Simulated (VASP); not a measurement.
An input for Quantum ESPRESSO's pw.x (written as the equivalent of a VASP run, and not itself run):

```
&CONTROL
  calculation = 'vc-relax'
  pseudo_dir = './pseudo'
  outdir = './out'
  tprnfor = .true.
  tstress = .true.
  nstep = 30
  forc_conv_thr = 0.00039
/
&SYSTEM
  ibrav = 0
  nat = 3
  ntyp = 2
  ecutwfc = 76
  occupations = 'smearing'
  smearing = 'methfessel-paxton'
  degauss = 0.00735
  input_dft = 'pbe'
  vdw_corr = 'grimme-d3'
  dftd3_version = 3
  dftd3_threebody = .false.
/
&ELECTRONS
  conv_thr = 7.3e-09
  electron_maxstep = 100
/
&IONS
/
&CELL
  cell_dofree = 'shape'
/
ATOMIC_SPECIES
  Al 26.982 Al.upf
  B 10.810 B.upf
CELL_PARAMETERS angstrom
     1.5124958   -2.6197191    0.0000000
     1.5124958    2.6197191    0.0000000
     0.0000000    0.0000000    3.3048360
ATOMIC_POSITIONS crystal
  Al   0.0000000  0.0000000  1.0000000
  B    0.3333330  0.6666670  0.5000000
  B    0.6666670  0.3333330  0.5000000
K_POINTS automatic
  12 12 9 0 0 0
```

Problem. Translate this input to VASP (INCAR, KPOINTS, POSCAR, choice of POTCAR).

Solution. One answer among several that fit: 
### INCAR
```
# general
SYSTEM = AlB2
PREC   = Accurate
ENCUT  = 520   # plane-wave cut-off (eV)
LREAL  = F
LASPH  = T

# electronic loop
EDIFF  = 1E-7   # SCF stop (eV)
NELM   = 100   # most electronic steps
ALGO   = Normal

# smearing
ISMEAR = 1
SIGMA  = 0.1   # width (eV)

# functional
GGA    = PE   # PBE
IVDW   = 11

# ions
IBRION = 2
NSW    = 30   # most ionic steps
ISIF   = 4
EDIFFG = -0.01

# output
LWAVE  = F
LCHARG = F
```

File KPOINTS:
```
Regular mesh
0
gamma
 12 12 9
```

**POSCAR**
```
AlB2
1
    1.5124958037    -2.6197191152     0.0000000000
    1.5124958037     2.6197191152     0.0000000000
    0.0000000000     0.0000000000     3.3048360429
Al B
1 2
Direct
  0.0000000000   0.0000000000   1.0000000000
  0.3333330000   0.6666670000   0.5000000000
  0.6666670000   0.3333330000   0.5000000000
```

POTCAR, in this order: Al B (PBE.64 set). Program: vasp_std.

What does not carry over: the potentials are each code's own (VASP's PAW set, PseudoDojo norm-conserving files in pw.x), so ENCUT and ecutwfc are chosen apart and not converted; conv_thr bounds pw.x's estimated SCF error, while EDIFF bounds the energy change between steps; forc_conv_thr acts on force components and is met together with etot_conv_thr.

The compound is AlB2 in the AlB2 type structure. This cell is one point of a volume scan, at 1.03 of the reference volume. Symmetry was kept, so distortions that lower it aren't found.
